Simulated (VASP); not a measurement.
Output of a VASP run:

File OUTCAR:
```
 ion  position               nearest neighbor table
   1  0.750  0.250  0.750-   5 2.08   6 2.08   4 3.40   2 3.40   3 3.40   3 3.40   4 3.40   2 3.40
                             3 3.40   3 3.40   2 3.40   4 3.40   4 3.40   2 3.40
   2  0.250  0.750  0.750-   5 2.08   6 2.08   4 3.40   1 3.40   3 3.40   3 3.40   4 3.40   1 3.40
                             4 3.40   4 3.40   1 3.40   3 3.40   3 3.40   1 3.40
   3  0.750  0.750  0.250-   5 2.08   6 2.08   4 3.40   1 3.40   2 3.40   1 3.40   2 3.40   1 3.40
                             4 3.40   1 3.40   2 3.40   4 3.40   2 3.40   4 3.40
   4  0.250  0.250  0.250-   5 2.08   6 2.08   3 3.40   1 3.40   2 3.40   1 3.40   2 3.40   2 3.40
                             3 3.40   2 3.40   1 3.40   3 3.40   1 3.40   3 3.40
   5  0.000  0.000  0.000-   1 2.08   2 2.08   3 2.08   4 2.08
   6  0.500  0.500  0.500-   1 2.08   2 2.08   3 2.08   4 2.08
  LATTYP: Found a simple cubic cell.
 ALAT       =     4.8110627671
 Subroutine PRICEL returns:
 Original cell was already a primitive cell.
 Subroutine GETGRP returns: Found 48 space group operations
The static configuration has the point symmetry T_d .
 The point group associated with its full space group is O_h .
The dynamic configuration has the point symmetry T_d .
 Subroutine INISYM returns: Found 48 space group operations
 Subroutine IBZKPT returns following result:
 Found     20 irreducible k-points:

 Following reciprocal coordinates:
            Coordinates               Weight
  0.000000  0.000000  0.000000      1.000000
  0.166667  0.000000  0.000000      6.000000
  0.333333  0.000000  0.000000      6.000000
  0.500000  0.000000  0.000000      3.000000
  0.166667  0.166667  0.000000     12.000000
  0.333333  0.166667  0.000000     24.000000
  0.500000  0.166667  0.000000     12.000000
  0.333333  0.333333  0.000000     12.000000
  0.500000  0.333333  0.000000     12.000000
  0.500000  0.500000  0.000000      3.000000
  0.166667  0.166667  0.166667      8.000000
  0.333333  0.166667  0.166667     24.000000
  0.500000  0.166667  0.166667     12.000000
  0.333333  0.333333  0.166667     24.000000
  0.500000  0.333333  0.166667     24.000000
  0.500000  0.500000  0.166667      6.000000
  0.333333  0.333333  0.333333      8.000000
  0.500000  0.333333  0.333333     12.000000
  0.500000  0.500000  0.333333      6.000000
  0.500000  0.500000  0.500000      1.000000
   k-points           NKPTS =     20   k-points in BZ     NKDIM =     20   number of bands    NBANDS=     33
   number of dos      NEDOS =    301   number of ions     NIONS =      6
   total plane-waves  NPLWV =  46656
   dimension x,y,z NGX =    36 NGY =   36 NGZ =   36
   dimension x,y,z NGXF=    72 NGYF=   72 NGZF=   72
   ions per type =               4   2
   PREC   = accura    normal or accurate (medium, high low for compatibility)
   ISTART =      0    job   : 0-new  1-cont  2-samecut
   ICHARG =      2    charge: 1-file 2-atom 10-const
   ISPIN  =      1    spin polarized calculation?
   LNONCOLLINEAR =      F non collinear calculations
   LSORBIT =      F    spin-orbit coupling
   INIWAV =      1    electr: 0-lowe 1-rand  2-diag
   ENCUT  =  520.0 eV  38.22 Ry    6.18 a.u.   8.95  8.95  8.95*2*pi/ulx,y,z
   NELM   =    100;   NELMIN=  2; NELMDL= -5     # of ELM steps
   EDIFF  = 0.1E-05   stopping-criterion for ELM
   LREAL  =      F    real-space projection
   NLSPLINE    = F    spline interpolate recip. space projectors
   LMAXMIX     =    4 max onsite mixed and CHGCAR
   VOSKOWN=      0    Vosko Wilk Nusair interpolation
   EDIFFG = -.2E-01   stopping-criterion for IOM
   NSW    =     60    number of steps for IOM
   NBLOCK =      1;   KBLOCK =     60    inner block; outer block
   IBRION =      2    ionic relax: 0-MD 1-quasi-New 2-CG
   NFREE  =      1    steps in history (QN), initial steepest desc. (CG)
   ISIF   =      3    stress and relaxation
   ISYM   =      2    0-nonsym 1-usesym 2-fastsym
   TEIN   =    0.0    initial temperature
   TEBEG  =    0.0;   TEEND  =   0.0 temperature during run
   SMASS  =  -3.00    Nose mass-parameter (am)
   PSTRESS=    0.0 pullay stress
   NELECT =      56.0000    total number of electrons
   EFERMI =   0.00;   METHOD = LEGACY
   ISMEAR =     1;   SIGMA  =   0.10  broadening in eV -4-tet -1-fermi 0-gaus
   IALGO  =     38    algorithm
...
```

**OSZICAR**
```
       N       E                     dE             d eps       ncg     rms          rms(c)
DAV:   1     0.383088452850E+03    0.38309E+03   -0.28772E+04  1320   0.162E+03
DAV:   2    -0.220082399228E+01   -0.38529E+03   -0.37346E+03  1462   0.358E+02
DAV:   3    -0.252366099779E+02   -0.23036E+02   -0.22748E+02  1524   0.850E+01
DAV:   4    -0.255454021424E+02   -0.30879E+00   -0.30836E+00  1409   0.106E+01
DAV:   5    -0.255484999739E+02   -0.30978E-02   -0.30969E-02  1479   0.103E+00    0.197E+01
DAV:   6    -0.218250057316E+02    0.37235E+01   -0.25706E+01  1627   0.363E+01    0.117E+01
DAV:   7    -0.214817733087E+02    0.34323E+00   -0.24663E+00  1476   0.128E+01    0.831E+00
DAV:   8    -0.215838836423E+02   -0.10211E+00   -0.15748E+00  1380   0.678E+00    0.391E+00
DAV:   9    -0.214617577687E+02    0.12213E+00   -0.38705E-01  1611   0.383E+00    0.808E-01
DAV:  10    -0.214608549566E+02    0.90281E-03   -0.31155E-02  1342   0.102E+00    0.242E-01
DAV:  11    -0.214607650000E+02    0.89957E-04   -0.10103E-03  1608   0.182E-01    0.135E-01
DAV:  12    -0.214607848189E+02   -0.19819E-04   -0.17435E-04  1362   0.102E-01    0.317E-02
DAV:  13    -0.214607680995E+02    0.16719E-04   -0.77079E-05  1911   0.685E-02    0.117E-02
DAV:  14    -0.214607689348E+02   -0.83535E-06   -0.90921E-06  1320   0.181E-02
   1 F= -.21460769E+02 E0= -.21460927E+02  d E =-.214608E+02
```

### OUTCAR
```
------------------------ aborting loop because EDIFF is reached ----------------------------------------
  FORCE on cell =-STRESS in cart. coord.  units (eV):
  Direction    XX          YY          ZZ          XY          YZ          ZX
  --------------------------------------------------------------------------------------
  Total       -0.0446138     -0.0446138     -0.0446138      0.0000000     -0.0000000      0.0000000
  in kB       -0.6418836     -0.6418836     -0.6418836      0.0000000     -0.0000000      0.0000000
  external PRESSURE =      -0.6418836 kB  Pullay stress =       0.0000000 kB
  volume of cell :      111.36
      direct lattice vectors                 reciprocal lattice vectors
     4.811062767  0.000000000  0.000000000     0.207854283  0.000000000  0.000000000
     0.000000000  4.811062767  0.000000000     0.000000000  0.207854283  0.000000000
     0.000000000  0.000000000  4.811062767     0.000000000  0.000000000  0.207854283
  FREE ENERGIE OF THE ION-ELECTRON SYSTEM (eV)
  ---------------------------------------------------
  free  energy   TOTEN  =       -21.4607689348 eV

  energy  without entropy=      -21.4612422090  energy(sigma->0) =      -21.46092669

 reached required accuracy - stopping structural energy minimisation
```
(Selected blocks of OUTCAR.)

### POSCAR
```
Ag2O
1
    4.8110627671     0.0000000000    -0.0000000000
    0.0000000000     4.8110627671    -0.0000000000
   -0.0000000000     0.0000000000     4.8110627671
Ag O
4 2
Direct
  0.7500000000   0.2500000000   0.7500000000
  0.2500000000   0.7500000000   0.7500000000
  0.7500000000   0.7500000000   0.2500000000
  0.2500000000   0.2500000000   0.2500000000
  0.0000000000   0.0000000000   0.0000000000
  0.5000000000   0.5000000000   0.5000000000
```

Task: Write an INCAR and KPOINTS that could have produced this output.

Result: Several could match; the one computed here: the input of the run itself, PBE GGA, plane waves, VASP's PBE PAW potentials (set 64).

File KPOINTS:
```
Automatic
0
Gamma
6 6 6
```

INCAR:
```
# general
SYSTEM =Ag2O
PREC   =Accurate
ENCUT  =520
LREAL  =.FALSE.
LASPH  =.TRUE.

# electronic loop
EDIFF  =1E-6   # SCF stop (eV)
NELM   =100
ALGO   =Normal
LMAXMIX=4

# smearing
ISMEAR =1   # Methfessel-Paxton
SIGMA  =0.1

# functional
GGA    =PE   # PBE

# ions
IBRION =2
NSW    =60   # most ionic steps
ISIF   =3   # ions, shape and volume
EDIFFG =-0.02   # ionic stop

# output
LWAVE  =.FALSE.
LCHARG =.FALSE.
```

POTCAR, in this order: Ag O (PBE.64 set). Program: vasp_std.

The compound is Ag2O in the cuprite structure. It was relaxed first, which changed the volume by +5 %. The start is the result of an earlier pass.
